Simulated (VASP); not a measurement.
# PbC2 (Immm) in VASP: a series of runs, part 2 of 2

VASP 6.6.1.

## (3) Relaxation of cell and atoms, PBE

This run uses another cell than the first one, of 13.50 Å³/atom, 0.712 times its volume.

Input file INCAR:

```
SYSTEM = PbC2
PREC = Accurate ; ENCUT = 600
EDIFF = 1E-6 ; ISMEAR = 0
SIGMA = 0.03 ; LREAL = .False.
LASPH = .True. ; NELM = 60
ALGO = Normal ; ISIF = 3
LWAVE = .False. ; LCHARG = .False.
GGA = PE ; IBRION = 2
NSW = 80 ; EDIFFG = -0.02
```

Input file KPOINTS:

```
Automatic mesh
0
Gamma
  8 8 8
  0 0 0
```

Input file POSCAR:

```
PbC2
1.0
   -1.7706313598      2.2830589901      2.5043976100
    1.7706313598     -2.2830589901      2.5043976100
    1.7706313598      2.2830589901     -2.5043976100
Pb C
1 2
Direct
    0.0000000000      0.0000000000      0.0000000000
    0.3712390700      0.5000000000      0.8712390700
    0.6287609300      0.5000000000      0.1287609300
```

Potentials or basis: VASP PAW PBE potentials, release 64 (Pb_d, C).

Started as:

```sh
$ cat potpaw_PBE.64/Pb_d/POTCAR potpaw_PBE.64/C/POTCAR > POTCAR
$ mpirun -np 1 vasp_std > vasp.out
```

OUTCAR:

```text
SYSTEM = PbC2
   PREC = Accurate
   ENCUT = 600
   EDIFF = 1E-6
   ISMEAR = 0
   LREAL = .False.
   LASPH = .True.
   NELM = 60
   ISIF = 3
   GGA = PE
   IBRION = 2
   NSW = 80
   EDIFFG = -0.02

 ion  position               nearest neighbor table
   1  0.000  0.000  0.000-   2 2.45   3 2.45   2 2.45   3 2.45   2 2.57   3 2.57   3 2.57   2 2.57

   2  0.371  0.500  0.871-   3 1.18   1 2.45   1 2.45   1 2.57   1 2.57
   3  0.629  0.500  0.129-   2 1.18   1 2.45   1 2.45   1 2.57   1 2.57

  LATTYP: Found a body centered orthorhombic cell.
 ALAT       =     3.5412627196
 B/A-ratio  =     1.2894039053
 C/A-ratio  =     1.4144093835

  Lattice vectors:

 A1 = (  -1.7706313598,   2.2830589901,   2.5043976100)
 A2 = (   1.7706313598,  -2.2830589901,   2.5043976100)
 A3 = (   1.7706313598,   2.2830589901,  -2.5043976100)

Analysis of symmetry for initial positions (statically):
[... 1155 lines left out ...]
      7      -4.0316      2.00000
      8      -1.4806      2.00000
      9       1.1437      2.00000
     10       1.2738      2.00000
     11       2.0256      2.00000
     12       6.1397      0.00000
     13       6.9306      0.00000
     14       8.5477      0.00000
     15       8.9716      0.00000

 [... further k-points ...]

[... ionic steps 4 to 15 ...]

--------------------------------------- Ionic step       16  -------------------------------------------

 number of electron      21.9999997 magnetization

------------------------ aborting loop because EDIFF is reached ----------------------------------------
[... 69 lines left out ...]
--------------------------------------- Ionic step       18  -------------------------------------------

 number of electron      21.9999996 magnetization

 Free energy of the ion-electron system (eV)
  ---------------------------------------------------
  ext. energy  EPLUGINS =         0.00000000
  ---------------------------------------------------
  free energy    TOTEN  =       -18.49385305 eV

  energy without entropy =      -18.49374755  energy(sigma->0) =      -18.49380030

 E-fermi :   4.3909     XC(G=0):  -9.4440

 val. band max:        4.3120588083   @ k =   0.1250   0.0000  -0.0000
 cond. band min:       4.4052319931   @ k =  -0.1250   0.3750   0.1250
 fundamental gap:      0.0931731848
 Fermi energy:         4.3909297001
[... 462 lines left out ...]
  FREE ENERGIE OF THE ION-ELECTRON SYSTEM (eV)
  ---------------------------------------------------
  free  energy   TOTEN  =       -18.4938530473 eV

  energy  without entropy=      -18.4937475473  energy(sigma->0) =      -18.49380030

 reached required accuracy - stopping structural energy minimisation
```

OSZICAR:

```text
N       E                     dE             d eps       ncg     rms          rms(c)
DAV:   1     0.188442844551E+03    0.18844E+03   -0.12570E+04  2872   0.189E+03
DAV:   2    -0.609205499748E+01   -0.19453E+03   -0.19028E+03  3221   0.422E+02
DAV:   3    -0.205048874067E+02   -0.14413E+02   -0.14256E+02  3734   0.115E+02
[... 173 lines left out ...]
DAV:   2    -0.184948244374E+02    0.18987E-02   -0.38695E-03  3618   0.801E-01    0.143E-01
DAV:   3    -0.184938618676E+02    0.96257E-03   -0.21579E-03  3830   0.686E-01    0.273E-02
DAV:   4    -0.184938548592E+02    0.70084E-05   -0.17114E-04  3882   0.191E-01    0.742E-03
DAV:   5    -0.184938530952E+02    0.17640E-05   -0.71468E-06  4000   0.342E-02    0.210E-03
DAV:   6    -0.184938530473E+02    0.47892E-07   -0.72806E-07  1817   0.847E-03
  18 F= -.18493853E+02 E0= -.18493800E+02  d E =-.634121E-03
```

CONTCAR:

```text
PbC2
   1.00000000000000
    -2.0002403549936987    2.4577310818481273    2.8892285586954207
     2.0002403549936987   -2.4577310818481273    2.8892285586954207
     2.0002403549936987    2.4577310818481273   -2.8892285586954207
  Pb              C
     1     2
Direct
     0.0000000000000000    0.0000000000000000    0.0000000000000000
     0.3708842357841993    0.5000000000000000    0.8708842357841994
     0.6291157642158007    0.5000000000000000    0.1291157642158006

  0.00000000E+00  0.00000000E+00  0.00000000E+00
  0.00000000E+00  0.00000000E+00  0.00000000E+00
  0.00000000E+00  0.00000000E+00  0.00000000E+00
```

Run time: 4 min. Hardware: 1 thread of Intel Xeon 6975P-C (Granite Rapids), shared host; peak memory 0.24 GiB.

Results:

* Free energy: -18.4939 eV
* Relaxed volume: 18.94 Å³/atom
* Relaxed cell: a = 4.288 Å, b = 4.288 Å, c = 4.288 Å, α = 124.39°, β = 110.06°, γ = 95.28°
* Space group after relaxing (to 0.05 Å): Immm (No. 71)
* Energy gained by relaxing: 500.8 meV/atom
* Ionic steps: 18
* Pressure after relaxing: 0.0 GPa
* Largest force after relaxing: 0.010 eV/Å
* Band gap on the k mesh: zero (band 11 reaches 4.53 eV, above the bottom of band 12 at 4.15 eV)

Forces on the atoms (eV/Å):
```
Pb   0.000  0.000  0.000
C    0.000 -0.010  0.000
C    0.000  0.010  0.000
```

Step by step:
| step | energy change (eV) | largest force (eV/Å) | pressure (GPa) | volume (Å³) |
| --- | --- | --- | --- | --- |
| 1 | 0.0000 | 8.8559 | 42.09 | 40.50 |
| 2 | 4.9025 | 0.6790 | -12.53 | 64.71 |
| 3 | 4.1980 | 2.0757 | -12.95 | 59.30 |
| 4 | 3.0860 | 3.9668 | -13.12 | 53.95 |
| 5 | 1.0066 | 6.6348 | -6.79 | 46.92 |
| 6 | -0.0358 | 6.4173 | 4.35 | 43.64 |
| 7 | -0.3659 | 4.5298 | 13.20 | 42.05 |
| 8 | -0.4294 | 2.9919 | 19.14 | 41.27 |
| 9 | -0.4313 | 2.6180 | 20.35 | 41.12 |
| 10 | -1.4249 | 2.2352 | 0.16 | 53.25 |
| 11 | -1.4691 | 1.7840 | -3.35 | 58.50 |
| 12 | -1.4714 | 1.9161 | -2.59 | 57.25 |
| 13 | -0.0206 | 20.6739 | 22.02 | 55.62 |
| 14 | -1.5017 | 0.1036 | -0.22 | 56.99 |
| 15 | -1.5018 | 0.0400 | -0.14 | 56.98 |
| 16 | -1.5018 | 0.0104 | -0.08 | 56.97 |
| 17 | -1.5022 | 0.0103 | -0.05 | 56.92 |
| 18 | -1.5024 | 0.0102 | 0.02 | 56.81 |

Final structure:
```yaml
crystal:
  lattice:
    - [-2.00024, 2.45773, 2.88923]
    - [2.00024, -2.45773, 2.88923]
    - [2.00024, 2.45773, -2.88923]
  atoms:
    - { symbol: Pb, position: [0.00000, 0.00000, 0.00000] }
    - { symbol: C, position: [0.37088, 0.50000, 0.87088] }
    - { symbol: C, position: [0.62912, 0.50000, 0.12912] }
```

Caveat: the volume moved by over 15 % at a fixed basis, so the end points are rough; spin-orbit coupling is left out, which moves the levels of the heavy elements.
